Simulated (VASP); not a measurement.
The system is PdAu4.

```
Pd Au
1.0
    -2.81421    2.81421    2.81421
     2.81421   -2.81421    2.81421
     2.81421    2.81421   -2.81421
Pd Au
1 4
Direct
  0.00000 0.00000 0.00000
  0.50000 0.50000 0.50000
  0.50000 0.00000 0.00000
  0.00000 0.00000 0.50000
  0.00000 0.50000 0.00000
```

The cell was built by a generator and needn't be a form met in nature.

Base run:

| Item | Value |
| --- | --- |
| Program | VASP 6.6.1 |
| Functional | r2SCAN |
| Potentials or basis | VASP PAW PBE potentials, release 64 (Pd, Au) |
| Cutoff | 520 eV |
| k mesh | 5 × 5 × 5, shifted |
| Occupations | fermi-dirac, width 0.1 eV |
| Spin | no spin polarisation |

Its results: band gap on the k mesh none (metal or under the smearing width); pressure 30.6 GPa.

**Question.** The run is repeated on the same cell with these changes: k mesh from 5 × 5 × 5, shifted to 5 × 5 × 5; further incar settings from ALGO = Normal; EDIFF = 1e-07; NBANDS = 35 to ALGO = Normal; EDIFF = 1e-06; NBANDS = 35. What comes out?

**Answer.** Band gap on the k mesh none (metal or under the smearing width); pressure 31.3 GPa.

Caveats: the pressure on the cell as given is tens of GPa; the PAW data sets were made with another functional, which shifts forces and pressure a little.

Of two timed runs behind this (r2SCAN single point; inputs of 5 atoms), the shorter needed 72 s of wall time and the longer 74 s, on one MPI rank of Intel Xeon Platinum 8559C (Emerald Rapids). Launch command: `mpirun -np 1 vasp_std > vasp.out`. The hosts were shared with other jobs, which can slow a run.
